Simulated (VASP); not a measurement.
These are LDA (Ceperley-Alder, Perdew-Zunger), VASP's LDA PAW potentials (set 64) (plane waves; VASP) values and carry that method's errors. For the first row: Settings: 520 eV cut-off, 8×8×8 Γ-centred mesh, Gaussian smearing of 0.050 eV, potentials Al Sb.

```tsv
system	energy (eV/atom)
AlSb (zinc blende)	-4.6405
Al atom	-0.1632
Sb atom	-1.0835
```

Atoms are spin-polarised in a large box without symmetry, with the spin fixed by Hund's rule, and may not be in the lowest state of each functional; no zero-point energy is added.  Spin-orbit coupling is left out, which shifts such energies by up to tenths of an eV for the heavy elements here.

Problem. What is the cohesive energy per atom of AlSb?

Solution. The references average (1×(-0.1632) + 1×(-1.0835))/2 = -0.6233 eV, so the cohesive energy is -0.6233 − (-4.6405) = 4.017 eV/atom.
